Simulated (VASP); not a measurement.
Method: r2SCAN meta-GGA, VASP's PBE PAW potentials (set 64) (plane waves; VASP).

Input for VASP

### KPOINTS
```
Automatic
0
Gamma
6 6 4
0 0 0
```

**POSCAR**
```
PtSe2
1
    3.7239823824     0.0000000000     0.0000000000
   -1.8619911912     3.2250634525     0.0000000000
   -0.0000000000     0.0000000000     5.7162911643
Pt Se
1 2
Direct
  0.0000000000   1.0000000000   0.0000000000
  0.6666670000   0.3333330000   0.7713712827
  0.3333330000   0.6666670000   0.2286287173
```

### INCAR
```
SYSTEM = PtSe2
PREC = Accurate
ENCUT = 400
EDIFF = 1E-6
NELM = 100
ALGO = Normal
LREAL = .FALSE.
LASPH = .TRUE.
ISMEAR = 0
SIGMA = 0.05
METAGGA = R2SCAN
LMIXTAU = .TRUE.
LMAXMIX = 6
LWAVE = .FALSE.
LCHARG = .FALSE.
IBRION = 2
ISIF = 3
NSW = 60
EDIFFG = -0.02
```

POTCAR, in this order: Pt Se (PBE.64 set). Program: vasp_std.

Output

**OSZICAR**
```
       N       E                     dE             d eps       ncg     rms          rms(c)
DAV:   1     0.236866651621E+02    0.23687E+02   -0.88103E+03   752   0.104E+03
DAV:   2    -0.836192049134E+02   -0.10731E+03   -0.10491E+03   909   0.214E+02
DAV:   3    -0.876101119496E+02   -0.39909E+01   -0.39755E+01   895   0.443E+01
DAV:   4    -0.876410001050E+02   -0.30888E-01   -0.30885E-01   881   0.421E+00
DAV:   5    -0.876414228317E+02   -0.42273E-03   -0.42271E-03   916   0.466E-01    0.132E+01
DAV:   6    -0.831335608576E+02    0.45079E+01   -0.83486E+00   776   0.299E+01    0.865E+00
DAV:   7    -0.812770980982E+02    0.18565E+01   -0.13168E+00   748   0.129E+01    0.440E+00
DAV:   8    -0.814236413379E+02   -0.14654E+00   -0.41412E-01   769   0.462E+00    0.111E+00
DAV:   9    -0.814700953297E+02   -0.46454E-01   -0.77639E-02   755   0.303E+00    0.237E-01
DAV:  10    -0.814919749555E+02   -0.21880E-01   -0.28837E-02   769   0.152E+00    0.159E-01
DAV:  11    -0.814901974253E+02    0.17775E-02   -0.60292E-03   748   0.911E-01    0.126E-01
DAV:  12    -0.814920939617E+02   -0.18965E-02   -0.53595E-03   734   0.852E-01    0.795E-02
DAV:  13    -0.814944151603E+02   -0.23212E-02   -0.70002E-04   818   0.297E-01    0.249E-02
DAV:  14    -0.814945553339E+02   -0.14017E-03   -0.13461E-04   762   0.128E-01    0.964E-03
DAV:  15    -0.814946433302E+02   -0.87996E-04   -0.51476E-05   769   0.737E-02    0.298E-03
DAV:  16    -0.814946424399E+02    0.89032E-06   -0.33518E-06   835   0.180E-02
   1 F= -.81494642E+02 E0= -.81494642E+02  d E =-.814946E+02
```

File OUTCAR:
```
------------------------ aborting loop because EDIFF is reached ----------------------------------------
  FORCE on cell =-STRESS in cart. coord.  units (eV):
  Direction    XX          YY          ZZ          XY          YZ          ZX
  --------------------------------------------------------------------------------------
  Total        0.0003057      0.0003057      0.0452552      0.0000000     -0.0000000     -0.0000000
  in kB        0.0071341      0.0071341      1.0561341      0.0000000     -0.0000000     -0.0000000
  external PRESSURE =       0.3568007 kB  Pullay stress =       0.0000000 kB
  volume of cell :       68.65
      direct lattice vectors                 reciprocal lattice vectors
     3.723982382  0.000000000  0.000000000     0.268529734  0.155035709  0.000000000
    -1.861991191  3.225063453  0.000000000     0.000000000  0.310071419  0.000000000
     0.000000000  0.000000000  5.716291164     0.000000000  0.000000000  0.174938605
 POSITION                                       TOTAL-FORCE (eV/Angst)
 -----------------------------------------------------------------------------------
      0.00000      0.00000      0.00000        -0.000000      0.000000      0.000000
      1.86199      1.07502      4.40938         0.000000      0.000000     -0.007796
     -0.00000      2.15004      1.30691        -0.000000      0.000000      0.007796
 -----------------------------------------------------------------------------------
    total drift:                               -0.000000      0.000000      0.000000
  FREE ENERGIE OF THE ION-ELECTRON SYSTEM (eV)
  ---------------------------------------------------
  free  energy   TOTEN  =       -81.4946424399 eV

  energy  without entropy=      -81.4946424399  energy(sigma->0) =      -81.49464244

 reached required accuracy - stopping structural energy minimisation
```
(Selected blocks of OUTCAR.)

The structure comes from a computed database's PtSe2 entry (P-3m1); how it stands against other phases isn't given here. It was relaxed first. The start is the result of an earlier pass.
